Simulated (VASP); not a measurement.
# TaO3 (P6/mmm) in VASP: further runs

TaO3 is run at these levels: PBE; tasks: single point.

Program: VASP 6.6.1. These are calculated values, not measurements. Logs are shortened: lines on timing, memory, paths and dates and some standing lists are left out, and cuts for length are marked.

## 1. The cell of the first run

It takes space group P6/mmm (No. 191, hexagonal). Conventional cell: a = 9.348 Å, b = 9.348 Å, c = 4.798 Å, α = 90.00°, β = 90.00°, γ = 120.00°. Within 3.1 Å of Ta (site symmetry mmm) lie 6 O at 2.36 to 2.40 Å. Within 3.2 Å of O (site symmetry mmm) lie 2 Ta at 2.40 Å. O (site symmetry mm2) has 2 Ta at 2.36 Å and 2 O at 2.94 Å within 3.1 Å.

The cell was generated, and may not be a known phase.

## 2. Single point, PBE

The input, INCAR:

```
ALGO = Normal
EDIFF = 1E-6
ENCUT = 600
GGA = PE
GGA_COMPAT = F
ISIF = 2
ISMEAR = 0
LASPH = T
LCHARG = F
LREAL = F
LWAVE = F
NBANDS = 56
NELM = 120
PREC = Accurate
SIGMA = 0.1
```

The input, KPOINTS:

```
k-points
0
Gamma
  3 3 4
```

The input, POSCAR:

```
TaO3
1.0
    9.3482361200      0.0000000000      0.0000000000
   -4.6741180600      8.0958099600      0.0000000000
    0.0000000000      0.0000000000      4.7976758800
Ta O
3 9
Direct
    0.5000000000      0.0000000000      0.0000000000
    0.5000000000      0.5000000000      0.0000000000
    0.0000000000      0.5000000000      0.0000000000
    0.5000000000      0.0000000000      0.5000000000
    0.5432322400      0.7716161200      0.0000000000
    0.4567677600      0.2283838800      0.0000000000
    0.2283838800      0.7716161200      0.0000000000
    0.7716161200      0.2283838800      0.0000000000
    0.5000000000      0.5000000000      0.5000000000
    0.2283838800      0.4567677600      0.0000000000
    0.7716161200      0.5432322400      0.0000000000
    0.0000000000      0.5000000000      0.5000000000
```

Potentials or basis: VASP PAW PBE potentials, release 64 (Ta_pv, O).

On the command line:

```console
cat potpaw_PBE.64/Ta_pv/POTCAR potpaw_PBE.64/O/POTCAR > POTCAR
mpirun -np 1 vasp_std > vasp.out
```

OUTCAR:

```text
EDIFF = 1E-6
   ENCUT = 600
   GGA = PE
   ISIF = 2
   ISMEAR = 0
   LASPH = T
   LREAL = F
   NELM = 120
   PREC = Accurate

 ion  position               nearest neighbor table
   1  0.500  0.000  0.000-   7 2.36   8 2.36   5 2.36   6 2.36   4 2.40   4 2.40
   2  0.500  0.500  0.000-   5 2.36   6 2.36  10 2.36  11 2.36   9 2.40   9 2.40
   3  0.000  0.500  0.000-   7 2.36   8 2.36  10 2.36  11 2.36  12 2.40  12 2.40
   4  0.500  0.000  0.500-   1 2.40   1 2.40
   5  0.543  0.772  0.000-   2 2.36   1 2.36
   6  0.457  0.228  0.000-   2 2.36   1 2.36
   7  0.228  0.772  0.000-   3 2.36   1 2.36
   8  0.772  0.228  0.000-   3 2.36   1 2.36
   9  0.500  0.500  0.500-   2 2.40   2 2.40
  10  0.228  0.457  0.000-   2 2.36   3 2.36
  11  0.772  0.543  0.000-   2 2.36   3 2.36
  12  0.000  0.500  0.500-   3 2.40   3 2.40

  LATTYP: Found a hexagonal cell.
 ALAT       =     9.3482361200
 C/A-ratio  =     0.5132172335

  Lattice vectors:

 A1 = (   9.3482361200,   0.0000000000,   0.0000000000)
 A2 = (  -4.6741180600,   8.0958099600,   0.0000000000)
 A3 = (   0.0000000000,   0.0000000000,   4.7976758800)

Analysis of symmetry for initial positions (statically):
=====================================================================
 Subroutine PRICEL returns:
 Original cell was already a primitive cell.

 Routine SETGRP: Setting up the symmetry group for a
 hexagonal supercell.

 Subroutine GETGRP returns: Found 24 space group operations
 (whereof 24 operations were pure point group operations)
 out of a pool of 24 trial point group operations.

The static configuration has the point symmetry D_6h.

Analysis of symmetry for dynamics (positions and initial velocities):
=====================================================================
 Subroutine PRICEL returns:
 Original cell was already a primitive cell.

 Routine SETGRP: Setting up the symmetry group for a
 hexagonal supercell.

 Subroutine GETGRP returns: Found 24 space group operations
 (whereof 24 operations were pure point group operations)
 out of a pool of 24 trial point group operations.

The dynamic configuration has the point symmetry D_6h.

 Subroutine INISYM returns: Found 24 space group operations
 (whereof 24 operations are pure point group operations),
 and found     1 'primitive' translations

----------------------------------------------------------------------------------------

                                     Primitive cell

  volume of cell :     363.0955

  direct lattice vectors                    reciprocal lattice vectors
     9.348236120  0.000000000  0.000000000     0.106972052  0.061760343  0.000000000
    -4.674118060  8.095809960  0.000000000     0.000000000  0.123520686  0.000000000
     0.000000000  0.000000000  4.797675880     0.000000000  0.000000000  0.208434255

  length of vectors
     9.348236120  9.348236120  4.797675880     0.123520686  0.123520686  0.208434255

  position of ions in fractional coordinates (direct lattice)
     0.500000000  0.000000000  0.000000000
     0.500000000  0.500000000  0.000000000
     1.000000000  0.500000000  0.000000000
     0.500000000  0.000000000  0.500000000
     0.543232240  0.771616120  0.000000000
     0.456767760  0.228383880  0.000000000
     0.228383880  0.771616120  0.000000000
     0.771616120  0.228383880  0.000000000
     0.500000000  0.500000000  0.500000000
     0.228383880  0.456767760  0.000000000
     0.771616120  0.543232240  0.000000000
     1.000000000  0.500000000  0.500000000

  ion indices of the primitive-cell ions
   primitive index   ion index
                 1           1
                 2           2
                 3           3
                 4           4
                 5           5
                 6           6
                 7           7
                 8           8
                 9           9
                10          10
                11          11
                12          12

----------------------------------------------------------------------------------------

 KPOINTS: k-points

Automatic generation of k-mesh.
 Grid dimensions read from file:
 generate k-points for:    3    3    4

 Generating k-lattice:

  Cartesian coordinates                     Fractional coordinates (reciprocal lattice)
     0.035657351  0.020586781  0.000000000     0.333333333 -0.000000000  0.000000000
     0.000000000  0.041173562  0.000000000     0.000000000  0.333333333  0.000000000
     0.000000000  0.000000000  0.052108564     0.000000000  0.000000000  0.250000000

  Length of vectors
     0.041173562  0.041173562  0.052108564

  Shift w.r.t. Gamma in fractional coordinates (k-lattice)
     0.000000000  0.000000000  0.000000000

 Subroutine IBZKPT returns following result:
 ===========================================

 Found      9 irreducible k-points:

 Following reciprocal coordinates:
            Coordinates               Weight
  0.000000  0.000000  0.000000      1.000000
  0.333333 -0.000000  0.000000      6.000000
  0.333333  0.333333  0.000000      2.000000
  0.000000  0.000000  0.250000      2.000000
  0.333333 -0.000000  0.250000     12.000000
  0.333333  0.333333  0.250000      4.000000
  0.000000  0.000000  0.500000      1.000000
  0.333333 -0.000000  0.500000      6.000000
  0.333333  0.333333  0.500000      2.000000
   k-points           NKPTS =      9   k-points in BZ     NKDIM =      9   number of bands    NBANDS=     56
   number of dos      NEDOS =    301   number of ions     NIONS =     12
   total plane-waves  NPLWV = 256000
   dimension x,y,z NGX =    80 NGY =   80 NGZ =   40
   dimension x,y,z NGXF=   160 NGYF=  160 NGZF=   80
   ions per type =               3   9
   NGX,Y,Z   is equivalent  to a cutoff of  14.23, 14.23, 13.86 a.u.
   NGXF,Y,Z  is equivalent  to a cutoff of  28.45, 28.45, 27.72 a.u.
 SYSTEM =  unknown system
   PREC   = accura    normal or accurate (medium, high low for compatibility)
   ISTART =      0    job   : 0-new  1-cont  2-samecut
   ICHARG =      2    charge: 1-file 2-atom 10-const
   ISPIN  =      1    spin polarized calculation?
   LNONCOLLINEAR =      F non collinear calculations
   LSORBIT =      F    spin-orbit coupling
   LASPH  =      T    aspherical Exc in radial PAW
   ENCUT  =  600.0 eV  44.10 Ry    6.64 a.u.  18.67 18.67  9.58*2*pi/ulx,y,z
   NELM   =    120;   NELMIN=  2; NELMDL= -5     # of ELM steps
   EDIFF  = 0.1E-05   stopping-criterion for ELM
   LREAL  =      F    real-space projection
   EDIFFG = 0.1E-04   stopping-criterion for IOM
   NSW    =      0    number of steps for IOM
   IBRION =     -1    ionic relax: 0-MD 1-quasi-New 2-CG
   NFREE  =      0    steps in history (QN), initial steepest desc. (CG)
   ISIF   =      2    stress and relaxation
   ISYM   =      2    0-nonsym 1-usesym 2-fastsym
   POTIM  = 0.5000    time-step for ionic-motion
   TEBEG  =    0.0;   TEEND  =   0.0 temperature during run
   PSTRESS=    0.0 pullay stress
   NELECT =      87.0000    total number of electrons
   NUPDOWN=      -1.0000    fix difference up-down
   EMIN   =  10.00;   EMAX   =-10.00  energy-range for DOS
   EFERMI =   0.00;   METHOD = LEGACY
   ISMEAR =     0;   SIGMA  =   0.10  broadening in eV -4-tet -1-fermi 0-gaus
   EFERMI_NEDOS =   21; number of points for ismear=-14 and -15
   IALGO  =     38    algorithm
   IMIX   =      4    mixing-type and parameters
     AMIX     =   0.40;   BMIX     =  1.00
     AMIX_MAG =   1.60;   BMIX_MAG =  1.00
  volume/ion in A,a.u.               =      30.26       204.19
  Fermi-wavevector in a.u.,A,eV,Ry     =   1.016813  1.921497 14.067173  1.033908
  Thomas-Fermi vector in A             =   2.150178
   LORBIT       =      0    0 simple, 1 ext, 2 COOP (PROOUT), +10 PAW based schemes
   GGA     = PE    functional components
   LHFCALC =     F    Hartree Fock is set to
   AEXX    =    0.0000 exact exchange contribution
   IVDW    =     0    specifies the selected vdW correction
   LEPSILON=     F    determine dielectric tensor
   LRPA    =     F    only Hartree local field effects (RPA)
 non-spin polarized calculation
 Gauss-broadening in eV      SIGMA  =   0.10
  energy-cutoff  :      600.00
  volume of cell :      363.10
 maximum number of plane-waves:     12147
 NGX is ok and might be reduce to    80
   NGX = 37   NGY = 37   NGZ = 19

 number of electron      87.0000009 magnetization

 Free energy of the ion-electron system (eV)
  ---------------------------------------------------
  ext. energy  EPLUGINS =         0.00000000
  ---------------------------------------------------
  free energy    TOTEN  =       -85.76218542 eV

  energy without entropy =      -85.60844689  energy(sigma->0) =      -85.68531616

 E-fermi :  -3.8763     XC(G=0):  -6.3023

 val. band max:       -3.8921304363   @ k =   0.3333  -0.0000   0.0000
 cond. band min:      -3.8613098520   @ k =   0.3333   0.3333   0.5000
 fundamental gap:      0.0308205843
 Fermi energy:        -3.8762821560

 k-point     1 :       0.0000    0.0000    0.0000
  band No.  band energies     occupation
      1     -39.9869      2.00000
      2     -39.9869      2.00000
      3     -39.9838      2.00000
      4     -39.9284      2.00000
      5     -39.9282      2.00000
      6     -39.9282      2.00000
[... 47 lines left out ...]
     54      -1.2711      0.00000
     55      -1.2685      0.00000

 k-point     2 :       0.3333   -0.0000    0.0000
  band No.  band energies     occupation
      1     -39.9869      2.00000
      2     -39.9863      2.00000
      3     -39.9845      2.00000
      4     -39.9284      2.00000
      5     -39.9282      2.00000
      6     -39.9282      2.00000
[... 47 lines left out ...]
     54      -1.3552      0.00000
     55      -1.1643      0.00000
[... 346 lines left out ...]
     54      -0.8515      0.00000
     55      -0.8360      0.00000

 k-point     9 :       0.3333    0.3333    0.5000
  band No.  band energies     occupation
      1     -39.9868      2.00000
      2     -39.9852      2.00000
      3     -39.9852      2.00000
      4     -39.9326      2.00000
      5     -39.9326      2.00000
      6     -39.9325      2.00000
[... 47 lines left out ...]
     54      -0.9931      0.00000
     55      -0.4277      0.00000
 [bands above 55 left out]

------------------------ aborting loop because EDIFF is reached ----------------------------------------

  FORCE on cell =-STRESS in cart. coord.  units (eV):
  Direction    XX          YY          ZZ          XY          YZ          ZX
  --------------------------------------------------------------------------------------
  -------------------------------------------------------------------------------------
  Total      -57.1217981    -57.1217981    -58.2236943      0.0000000      0.0000000      0.0000000
  in kB     -252.0528248   -252.0528248   -256.9149976      0.0000000      0.0000000      0.0000000
  external PRESSURE =    -253.6735491 kB  Pullay stress =       0.0000000 kB

 VOLUME and BASIS-vectors are now :
 -----------------------------------------------------------------------------
  energy-cutoff  :      600.00
  volume of cell :      363.10
      direct lattice vectors                 reciprocal lattice vectors
     9.348236120  0.000000000  0.000000000     0.106972052  0.061760343  0.000000000
    -4.674118060  8.095809960  0.000000000     0.000000000  0.123520686  0.000000000
     0.000000000  0.000000000  4.797675880     0.000000000  0.000000000  0.208434255

 POSITION                                       TOTAL-FORCE (eV/Angst)
 -----------------------------------------------------------------------------------
      4.67412      0.00000      0.00000         0.000000      0.000000     -0.000000
      2.33706      4.04790      0.00000         0.000000      0.000000     -0.000000
     -2.33706      4.04790      0.00000        -0.000000      0.000000     -0.000000
      4.67412      0.00000      2.39884         0.000000      0.000000     -0.000000
      1.47164      6.24686      0.00000        -0.403645     -0.233045     -0.000000
      3.20248      1.84895      0.00000         0.403645      0.233045      0.000000
     -1.47164      6.24686      0.00000         0.403645     -0.233045     -0.000000
      6.14576      1.84895      0.00000        -0.403645      0.233045      0.000000
      2.33706      4.04790      2.39884        -0.000000      0.000000     -0.000000
      0.00000      3.69790      0.00000        -0.000000      0.466090      0.000000
      4.67412      4.39790      0.00000         0.000000     -0.466090     -0.000000
     -2.33706      4.04790      2.39884        -0.000000      0.000000     -0.000000
 -----------------------------------------------------------------------------------
    total drift:                                0.000000     -0.000000      0.000000

  FREE ENERGIE OF THE ION-ELECTRON SYSTEM (eV)
  ---------------------------------------------------
  free  energy   TOTEN  =       -85.7621854192 eV

  energy  without entropy=      -85.6084468935  energy(sigma->0) =      -85.68531616
```

Run time: 5.6 min. Hardware: 1 thread of Oxide Virtual Turin-like, shared host; peak memory 0.6 GiB.

Results:

```
Free energy            : -85.7622 eV
Pressure               : -25.4 GPa
Largest force          : 0.466 eV/Å
Band gap on the k mesh : zero (an odd number of electrons rules out a gap without spin polarisation)
```

Forces in eV/Å, atoms in the order of the input:
```
Ta   0.000  0.000  0.000
Ta   0.000  0.000  0.000
Ta   0.000  0.000  0.000
O    0.000  0.000  0.000
O   -0.404 -0.233  0.000
O    0.404  0.233  0.000
O    0.404 -0.233  0.000
O   -0.404  0.233  0.000
O    0.000  0.000  0.000
O    0.000  0.466  0.000
O    0.000 -0.466  0.000
O    0.000  0.000  0.000
```

Levels at points of the mesh, in eV from the Fermi level:
```tsv
k point	band 40	band 41	band 42	band 43	band 44	band 45	band 46	band 47	band 48	band 49
(0.00, 0.00, 0.00)	-0.27	-0.26	-0.23	-0.23	-0.08	-0.08	1.24	1.34	1.34	1.90
(0.00, 0.00, 0.50)	-0.42	-0.10	-0.10	0.14	0.15	0.15	1.93	1.93	2.31	2.37
```

Caveat: the cell stands under tension; spin-orbit coupling is left out, which moves the levels of the heavy elements; an odd number of electrons without spin polarisation forces a metal; a magnetic or distorted state may lie lower.

## 3. Single point, PBE, collinear spin

This run uses another cell than the first one, of 16.91 Å³/atom.

The input, INCAR:

```
PREC = Accurate
ENCUT = 600
EDIFF = 1E-6
ISMEAR = 0
SIGMA = 0.1
LREAL = False
LASPH = True
NELM = 200
ALGO = Normal
ISIF = 2
LWAVE = False
LCHARG = True
ISPIN = 2
MAGMOM = 1 1 1 0 0 0 0 0 0 0 0 0
LORBIT = 11
LMAXMIX = 4
GGA = PE
LELF = True
LVHAR = True
NBANDS = 60
GGA_COMPAT = False
```

The input, KPOINTS:

```
regular mesh
0
Gamma
  3 3 4
```

The input, POSCAR:

```
TaO3
1.0
    7.6944644269      0.0000000000      0.0000000000
   -3.8472322135      6.6636016622      0.0000000000
    0.0000000000      0.0000000000      3.9574412457
Ta O
3 9
Direct
    0.5000000000      0.0000000000      0.0000000000
    0.5000000000      0.5000000000      0.0000000000
    0.0000000000      0.5000000000      0.0000000000
    0.5000000000      0.0000000000      0.5000000000
    0.5712424720      0.7856212360      0.0000000000
    0.4287575280      0.2143787640      0.0000000000
    0.2143787640      0.7856212360      0.0000000000
    0.7856212360      0.2143787640      0.0000000000
    0.5000000000      0.5000000000      0.5000000000
    0.2143787640      0.4287575280      0.0000000000
    0.7856212360      0.5712424720      0.0000000000
    0.0000000000      0.5000000000      0.5000000000
```

Potentials or basis: VASP PAW PBE potentials, release 64 (Ta_pv, O).

On the command line:

```console
cat potpaw_PBE.64/Ta_pv/POTCAR potpaw_PBE.64/O/POTCAR > POTCAR
mpirun -np 1 vasp_std > vasp.out
```

It took 14 min on 1 thread of Oxide Virtual Turin-like, shared host; peak memory 0.51 GiB.

It converged, with:

```
Free energy                                           : -106.6778 eV
Pressure                                              : 0.0 GPa
Largest force                                         : 0.008 eV/Å
Net moment                                            : -0.46 μB per cell
Site moments                                          : Ta +0.02; O -0.18, +0.02 (each value once) μB
Valence electrons inside the program's atomic spheres : Ta 8.76; O 5.00
```

Forces on the atoms (eV/Å):
```
Ta   0.000  0.000  0.000
Ta   0.000  0.000  0.000
Ta   0.000  0.000  0.000
O    0.000  0.000  0.000
O   -0.007 -0.004  0.000
O    0.007  0.004  0.000
O    0.007 -0.004  0.000
O   -0.007  0.004  0.000
O    0.000  0.000  0.000
O    0.000  0.008  0.000
O    0.000 -0.008  0.000
O    0.000  0.000  0.000
```

Stress tensor (GPa, compression positive):
```
-0.16  0.00  0.00
 0.00 -0.16  0.00
 0.00  0.00  0.25
```

Levels at points of the mesh, in eV from the Fermi level:
Spin up:
```tsv
k point	band 38	band 39	band 40	band 41	band 42	band 43	band 44	band 45	band 46	band 47
(0.00, 0.00, 0.00)	-0.52	-0.52	-0.36	-0.34	-0.34	-0.29	-0.29	-0.29	3.07	3.16
(0.00, 0.00, 0.50)	-1.17	-0.81	-0.81	-0.42	-0.42	0.51	0.54	0.54	4.45	4.45
```
Spin down:
```tsv
k point	band 41	band 42	band 43	band 44	band 45	band 46	band 47	band 48
(0.00, 0.00, 0.00)	-0.54	-0.54	-0.48	-0.23	-0.23	3.09	3.18	3.18
(0.00, 0.00, 0.50)	-0.22	-0.22	0.17	0.21	0.21	4.50	4.50	5.59
```

Caveat: the k points lie up to 0.40 Å⁻¹ apart; spin-orbit coupling is left out, which moves the levels of the heavy elements.

The gap in the log of VASP goes by the Fermi energy; the results here count the filled bands.